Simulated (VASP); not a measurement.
## XPS shifts in Re3Pt2

Which atoms of Re3Pt2 bind their core electrons more tightly, and does the hole change the order?

Calculated with VASP 6.6.1; PBEsol; plane waves and PAW (Pt, Re), in the first sound run; inputs show where later runs differ.

### Step 1. Set-up

The cell holds 20 atoms: 8 Pt and 12 Re. Its edges and angles: a = 5.540 Å, b = 5.540 Å, c = 22.960 Å, α = 90.0°, β = 90.0°, γ = 60.0°. It derives from Re. Overlayer: added Pt, how one layer, both faces. Regions: layer 1, 4 atoms (4 Pt); layer 2, 4 atoms (4 Re); layer 3, 4 atoms (4 Re); other layers, 8 atoms (4 Re and 4 Pt). Vacuum lies along c.

### Step 2. Relaxation

The free atoms are relaxed first inside the given cell, which is kept (ISIF = 0), since local probes depend on the positions.

INCAR reads:

```
SYSTEM = Re3Pt2
PREC = Normal
ENCUT = 330
EDIFF = 1E-05
NELM = 100
ISMEAR = 0
SIGMA = 0.1
LREAL = Auto
ALGO = Fast
GGA = PS
NBANDS = 102
LASPH = .TRUE.
LWAVE = .FALSE.
LCHARG = .FALSE.
KPAR = 2
NCORE = 4
IBRION = 2
NSW = 50
ISIF = 0
EDIFFG = -0.05
```

POSCAR reads:

```
Re3Pt2
1.0
    5.5400000000      0.0000000000      0.0000000000
    2.7700000000      4.7977807370      0.0000000000
    0.0000000000      0.0000000000     22.9600000000
Pt Re
8 12
Selective dynamics
Direct
    0.0000000000      0.0000000000      0.6951219510  T T T
    0.5000000000      0.0000000000      0.6951219510  T T T
    0.0000000000      0.5000000000      0.6951219510  T T T
    0.5000000000      0.5000000000      0.6951219510  T T T
    0.0000000000      0.0000000000      0.3048780490  T T T
    0.5000000000      0.0000000000      0.3048780490  T T T
    0.0000000000      0.5000000000      0.3048780490  T T T
    0.5000000000      0.5000000000      0.3048780490  T T T
    0.8333333330      0.3333333330      0.5975609760  T T T
    0.3333333330      0.3333333330      0.5975609760  T T T
    0.8333333330      0.8333333330      0.5975609760  T T T
    0.3333333330      0.8333333330      0.5975609760  T T T
    0.0000000000      0.0000000000      0.5000000000  F F F
    0.5000000000      0.0000000000      0.5000000000  F F F
    0.0000000000      0.5000000000      0.5000000000  F F F
    0.5000000000      0.5000000000      0.5000000000  F F F
    0.8333333330      0.3333333330      0.4024390240  T T T
    0.3333333330      0.3333333330      0.4024390240  T T T
    0.8333333330      0.8333333330      0.4024390240  T T T
    0.3333333330      0.8333333330      0.4024390240  T T T
```

KPOINTS reads:

```
Automatic mesh
0
Gamma
4 4 1
0 0 0
```

The projector-augmented-wave data sets are Pt and Re (PBE family, release 64).

On the command line:

```bash
$ mpirun -np 8 vasp_std
```

Then come: initial state; core hole, atom Pt4; core hole, atom Pt3; core hole, atom Re9; core hole, atom Re13; summary. Settings of the main run: atom Pt4, PAW datasets (Pt, Pt, Re), PAW release PBE 64, 4×4×1 k-mesh, ENCUT 330 eV, ISMEAR 0, SIGMA 0.1 eV.

Before running: what should come out for the re13 4f (layer 3), from Re9?

Against Re9, Re13 is shifted by -0.46 eV in the initial state and by -0.36 eV with the hole (energies extrapolated to zero smearing). Pt3 has the level of the reference atom in both states, as equivalent sites do. Only these atoms were given a hole, so other sites aren't ranked.

* Re13 4f (layer 3), from Re9: initial state -0.46 eV, final state -0.36 eV

The difference of the two pictures holds the screening of the hole, but also the cell's limits: holes repeat 5.5 Å apart, and the electron from the core stays in the cell. Cell size, mesh and smearing weren't varied between the hole runs, and no dipole correction was applied to the slab. The other core electrons are frozen, spin-orbit splitting and multiplets are absent, and only shifts between atoms of one element are meaningful. Not tabulated here, as repeats of values shown or as unfit to read for their mesh, reference level or band range: core levels (core hole).

Wall times in the study that this comes from, which may hold more runs than are used here (VASP, PBEsol, Re3Pt2, 20 atoms, k-mesh 4×4×1, cutoff 330 eV), all on 8 MPI ranks of Intel Xeon 6975P-C (Granite Rapids), shared host:

| run | runs | wall time |
| --- | --- | --- |
| relaxation of atoms | 1 | 1.7 min |
| SCF | 1 | 27 s |
| SCF, with a core hole | 4 | 29 to 36 s each |

[Lines on the potential files, build, host, timing and source positions are cut from VASP's logs without a mark.]

[Logs are printed without paths, hosts, clocks, repeated set-up lines and the standing remarks that a program may print on its own settings, such as how far it seeks lower states.]

[Hosts, paths, dates, database ids (printed as entryN), source tags and the programs' standing remarks are cut or masked in the printed files.]
